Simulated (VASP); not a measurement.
# InSbO2 (C2/c) in VASP: further runs, part 2 of 2

VASP 6.6.1. Earlier steps stand in the parts before.

## 3. Relaxation of cell and atoms, PBE

This run uses another cell than the first one, of 20.46 Å³/atom, 1.163 times its volume.

Input file INCAR:

```
ALGO = Fast
EDIFF = 1E-4
EDIFFG = -0.08
ENCUT = 520
GGA = PE
IBRION = 2
ISIF = 3
ISMEAR = 0
KPAR = 2
LASPH = True
LCHARG = False
LREAL = False
LWAVE = False
NELM = 60
NSW = 24
PREC = Normal
SIGMA = 0.15
```

Input file KPOINTS:

```
k-points
0
Gamma
  3 3 3
```

Input file POSCAR:

```
InSbO2
1.0
    0.0000000000      4.3418789300      4.3418789300
    4.3418789300      0.0000000000      4.3418789300
    4.3418789300      4.3418789300      0.0000000000
In Sb O
2 2 4
Direct
    0.2500000000      0.2500000000      0.2500000000
    0.0000000000      0.0000000000      0.0000000000
    0.7500000000      0.7500000000      0.7500000000
    0.5000000000      0.5000000000      0.5000000000
    0.6250000000      0.6250000000      0.6250000000
    0.6250000000      0.6250000000      0.1250000000
    0.6250000000      0.1250000000      0.6250000000
    0.1250000000      0.6250000000      0.6250000000
```

Potentials or basis: VASP PAW PBE potentials, release 64 (In_d, Sb, O).

Command:

```console
$ cat potpaw_PBE.64/In_d/POTCAR potpaw_PBE.64/Sb/POTCAR potpaw_PBE.64/O/POTCAR > POTCAR
$ mpirun -np 2 vasp_std > vasp.out
```

OUTCAR:

```text
EDIFF = 1E-4
   EDIFFG = -0.08
   ENCUT = 520
   GGA = PE
   IBRION = 2
   ISIF = 3
   ISMEAR = 0
   LASPH = True
   LREAL = False
   NELM = 60
   NSW = 24
   PREC = Normal

 ion  position               nearest neighbor table
   1  0.250  0.250  0.250-   2 3.76   2 3.76   2 3.76   2 3.76   4 3.76   4 3.76   4 3.76   4 3.76

   2  0.000  0.000  0.000-   3 3.76   3 3.76   3 3.76   1 3.76   3 3.76   1 3.76   1 3.76   1 3.76

   3  0.750  0.750  0.750-   5 1.88   6 1.88   7 1.88   8 1.88   4 3.76   4 3.76   4 3.76   4 3.76
                             2 3.76   2 3.76   2 3.76   2 3.76
   4  0.500  0.500  0.500-   5 1.88   6 1.88   7 1.88   8 1.88   3 3.76   1 3.76   1 3.76   1 3.76
                             1 3.76   3 3.76   3 3.76   3 3.76
   5  0.625  0.625  0.625-   3 1.88   4 1.88
   6  0.625  0.625  0.125-   3 1.88   4 1.88
   7  0.625  0.125  0.625-   3 1.88   4 1.88
   8  0.125  0.625  0.625-   3 1.88   4 1.88

  LATTYP: Found a face centered cubic cell.
 ALAT       =     8.6837578600

  Lattice vectors:

 A1 = (   0.0000000000,   4.3418789300,   4.3418789300)
 A2 = (   4.3418789300,   0.0000000000,   4.3418789300)
 A3 = (   4.3418789300,   4.3418789300,   0.0000000000)

Analysis of symmetry for initial positions (statically):
=====================================================================
 Subroutine PRICEL returns:
 Original cell was already a primitive cell.

 Routine SETGRP: Setting up the symmetry group for a
 face centered cubic supercell.

 Subroutine GETGRP returns: Found 48 space group operations
 (whereof 24 operations were pure point group operations)
 out of a pool of 48 trial point group operations.

The static configuration has the point symmetry T_d .
 The point group associated with its full space group is O_h .

Analysis of symmetry for dynamics (positions and initial velocities):
=====================================================================
 Subroutine PRICEL returns:
 Original cell was already a primitive cell.

 Routine SETGRP: Setting up the symmetry group for a
 face centered cubic supercell.

 Subroutine GETGRP returns: Found 48 space group operations
 (whereof 24 operations were pure point group operations)
 out of a pool of 48 trial point group operations.

The dynamic configuration has the point symmetry T_d .
 The point group associated with its full space group is O_h .

 Subroutine INISYM returns: Found 48 space group operations
 (whereof 24 operations are pure point group operations),
 and found     1 'primitive' translations

----------------------------------------------------------------------------------------

                                     Primitive cell

  volume of cell :     163.7054

  direct lattice vectors                    reciprocal lattice vectors
     0.000000000  4.341878930  4.341878930    -0.115157518  0.115157518  0.115157518
     4.341878930  0.000000000  4.341878930     0.115157518 -0.115157518  0.115157518
     4.341878930  4.341878930  0.000000000     0.115157518  0.115157518 -0.115157518

  length of vectors
     6.140344069  6.140344069  6.140344069     0.199458672  0.199458672  0.199458672

  position of ions in fractional coordinates (direct lattice)
     0.250000000  0.250000000  0.250000000
     0.000000000  0.000000000  0.000000000
     0.750000000  0.750000000  0.750000000
     0.500000000  0.500000000  0.500000000
     0.625000000  0.625000000  0.625000000
     0.625000000  0.625000000  0.125000000
     0.625000000  0.125000000  0.625000000
     0.125000000  0.625000000  0.625000000

  ion indices of the primitive-cell ions
   primitive index   ion index
                 1           1
                 2           2
                 3           3
                 4           4
                 5           5
                 6           6
                 7           7
                 8           8

----------------------------------------------------------------------------------------

 KPOINTS: k-points

Automatic generation of k-mesh.
 Grid dimensions read from file:
 generate k-points for:    3    3    3

 Generating k-lattice:

  Cartesian coordinates                     Fractional coordinates (reciprocal lattice)
    -0.038385839  0.038385839  0.038385839     0.333333333  0.000000000  0.000000000
     0.038385839 -0.038385839  0.038385839     0.000000000  0.333333333  0.000000000
     0.038385839  0.038385839 -0.038385839     0.000000000  0.000000000  0.333333333

  Length of vectors
     0.066486224  0.066486224  0.066486224

  Shift w.r.t. Gamma in fractional coordinates (k-lattice)
     0.000000000  0.000000000  0.000000000

 Subroutine IBZKPT returns following result:
 ===========================================

 Found      4 irreducible k-points:

 Following reciprocal coordinates:
            Coordinates               Weight
  0.000000  0.000000  0.000000      1.000000
  0.333333  0.000000  0.000000      8.000000
  0.333333  0.333333  0.000000      6.000000
 -0.333333  0.333333  0.000000     12.000000
   k-points           NKPTS =      4   k-points in BZ     NKDIM =      4   number of bands    NBANDS=     36
   number of dos      NEDOS =    301   number of ions     NIONS =      8
   total plane-waves  NPLWV =  46656
   dimension x,y,z NGX =    36 NGY =   36 NGZ =   36
   dimension x,y,z NGXF=    72 NGYF=   72 NGZF=   72
   ions per type =               2   2   4
   NGX,Y,Z   is equivalent  to a cutoff of   9.75,  9.75,  9.75 a.u.
   NGXF,Y,Z  is equivalent  to a cutoff of  19.49, 19.49, 19.49 a.u.
 SYSTEM =  unknown system
   PREC   = normal    normal or accurate (medium, high low for compatibility)
   ISTART =      0    job   : 0-new  1-cont  2-samecut
   ICHARG =      2    charge: 1-file 2-atom 10-const
   ISPIN  =      1    spin polarized calculation?
   LNONCOLLINEAR =      F non collinear calculations
   LSORBIT =      F    spin-orbit coupling
   LASPH  =      T    aspherical Exc in radial PAW
   ENCUT  =  520.0 eV  38.22 Ry    6.18 a.u.  11.42 11.42 11.42*2*pi/ulx,y,z
   NELM   =     60;   NELMIN=  2; NELMDL= -5     # of ELM steps
   EDIFF  = 0.1E-03   stopping-criterion for ELM
   LREAL  =      F    real-space projection
   EDIFFG = -.8E-01   stopping-criterion for IOM
   NSW    =     24    number of steps for IOM
   IBRION =      2    ionic relax: 0-MD 1-quasi-New 2-CG
   NFREE  =      1    steps in history (QN), initial steepest desc. (CG)
   ISIF   =      3    stress and relaxation
   ISYM   =      2    0-nonsym 1-usesym 2-fastsym
   POTIM  = 0.5000    time-step for ionic-motion
   TEBEG  =    0.0;   TEEND  =   0.0 temperature during run
   PSTRESS=    0.0 pullay stress
   NELECT =      60.0000    total number of electrons
   NUPDOWN=      -1.0000    fix difference up-down
   EMIN   =  10.00;   EMAX   =-10.00  energy-range for DOS
   EFERMI =   0.00;   METHOD = LEGACY
   ISMEAR =     0;   SIGMA  =   0.15  broadening in eV -4-tet -1-fermi 0-gaus
   EFERMI_NEDOS =   21; number of points for ismear=-14 and -15
   IALGO  =     68    algorithm
   IMIX   =      4    mixing-type and parameters
     AMIX     =   0.40;   BMIX     =  1.00
     AMIX_MAG =   1.60;   BMIX_MAG =  1.00
  volume/ion in A,a.u.               =      20.46       138.09
  Fermi-wavevector in a.u.,A,eV,Ry     =   1.171577  2.213960 18.675260  1.372593
  Thomas-Fermi vector in A             =   2.308019
   LORBIT       =      0    0 simple, 1 ext, 2 COOP (PROOUT), +10 PAW based schemes
   GGA     = PE    functional components
   LHFCALC =     F    Hartree Fock is set to
   AEXX    =    0.0000 exact exchange contribution
   IVDW    =     0    specifies the selected vdW correction
   LEPSILON=     F    determine dielectric tensor
   LRPA    =     F    only Hartree local field effects (RPA)
 conjugate gradient relaxation of ions
 non-spin polarized calculation
 RMM-DIIS sequential band-by-band and
 Gauss-broadening in eV      SIGMA  =   0.15
  energy-cutoff  :      520.00
  volume of cell :      163.71
 maximum number of plane-waves:      4477
   NGX = 23   NGY = 23   NGZ = 23

--------------------------------------- Ionic step        1  -------------------------------------------

 number of electron      60.0000029 magnetization

 Free energy of the ion-electron system (eV)
  ---------------------------------------------------
  ext. energy  EPLUGINS =         0.00000000
  ---------------------------------------------------
  free energy    TOTEN  =       -35.57294722 eV

  energy without entropy =      -35.44469364  energy(sigma->0) =      -35.50882043

 E-fermi :   6.2382     XC(G=0):  -9.3059

 val. band max:        6.1813685906   @ k =   0.3333   0.3333   0.0000
 cond. band min:       6.2978506375   @ k =  -0.3333   0.3333   0.0000
 fundamental gap:      0.1164820468
 Fermi energy:         6.2382069484

 k-point     1 :       0.0000    0.0000    0.0000
  band No.  band energies     occupation
      1     -16.0690      2.00000
      2     -14.3330      2.00000
      3     -14.3330      2.00000
      4     -14.3330      2.00000
      5      -9.0121      2.00000
      6      -9.0121      2.00000
[... 226 lines left out ...]
  energy  without entropy=      -37.4837625891  energy(sigma->0) =      -37.52023051

--------------------------------------- Ionic step        3  -------------------------------------------

 number of electron      60.0000062 magnetization

 Free energy of the ion-electron system (eV)
  ---------------------------------------------------
  ext. energy  EPLUGINS =         0.00000000
  ---------------------------------------------------
  free energy    TOTEN  =       -37.71733331 eV

  energy without entropy =      -37.61801944  energy(sigma->0) =      -37.66767638

 E-fermi :   3.9001     XC(G=0):  -8.2013

 val. band max:        3.8833094830   @ k =   0.3333   0.3333   0.0000
 cond. band min:       3.9425997477   @ k =   0.0000   0.0000   0.0000
 fundamental gap:      0.0592902647
 Fermi energy:         3.9000836334

 k-point     1 :       0.0000    0.0000    0.0000
  band No.  band energies     occupation
      1     -15.8919      2.00000
      2     -14.7960      2.00000
      3     -14.7960      2.00000
      4     -14.7960      2.00000
      5     -11.7980      2.00000
      6     -11.7980      2.00000
[... 180 lines left out ...]
  FREE ENERGIE OF THE ION-ELECTRON SYSTEM (eV)
  ---------------------------------------------------
  free  energy   TOTEN  =       -37.7173333083 eV

  energy  without entropy=      -37.6180194428  energy(sigma->0) =      -37.66767638

 reached required accuracy - stopping structural energy minimisation
```

Wall time 52 s (2 MPI ranks of Intel Xeon Platinum 8259CL at 2.50GHz (Skylake/Cascade Lake), shared host); peak memory 0.21 GiB.

Results:

```yaml
Free_energy: -37.7173 eV
Relaxed_volume: 26.01 Å³/atom
Relaxed_cell: a = 6.651 Å, b = 6.651 Å, c = 6.651 Å, α = 60.00°, β = 60.00°, γ = 60.00°
Space_group_after_relaxing_to_0.05_Å: Fd-3m (No. 227)
Energy_gained_by_relaxing: 268.0 meV/atom
Ionic_steps: 3
Pressure_after_relaxing: 0.3 GPa
Band_gap_on_the_k_mesh: none (metal or under the smearing width)
```

The path:
| step | energy change (eV) | largest force (eV/Å) | pressure (GPa) | volume (Å³) |
| --- | --- | --- | --- | --- |
| 1 | 0.0000 | 0.0000 | 17.92 | 163.71 |
| 2 | -1.9838 | 0.0000 | -3.56 | 224.12 |
| 3 | -2.1444 | 0.0000 | 0.29 | 208.08 |

Final structure:
```cif
data_structure
_symmetry_space_group_name_H-M 'P 1'
_symmetry_Int_Tables_number 1
_cell_length_a 6.6514
_cell_length_b 6.6514
_cell_length_c 6.6514
_cell_angle_alpha 60.000
_cell_angle_beta 60.000
_cell_angle_gamma 60.000
_cell_volume 208.08
loop_
_atom_site_label
_atom_site_type_symbol
_atom_site_fract_x
_atom_site_fract_y
_atom_site_fract_z
_atom_site_occupancy
In1 In 0.25000 0.25000 0.25000 1
In2 In 0.00000 0.00000 0.00000 1
Sb1 Sb 0.75000 0.75000 0.75000 1
Sb2 Sb 0.50000 0.50000 0.50000 1
O1 O 0.62500 0.62500 0.62500 1
O2 O 0.62500 0.62500 0.12500 1
O3 O 0.62500 0.12500 0.62500 1
O4 O 0.12500 0.62500 0.62500 1
```

Caveat: the k mesh is coarse (spacing up to 0.42 Å⁻¹), so the values aren't converged; the volume moved by over 15 % at a fixed basis, so the end points are rough; the relaxation stopped at a loose force limit of 0.08 eV/Å, so its end isn't a converged minimum. The run has no spin-orbit coupling, so splittings on Sb are missing.
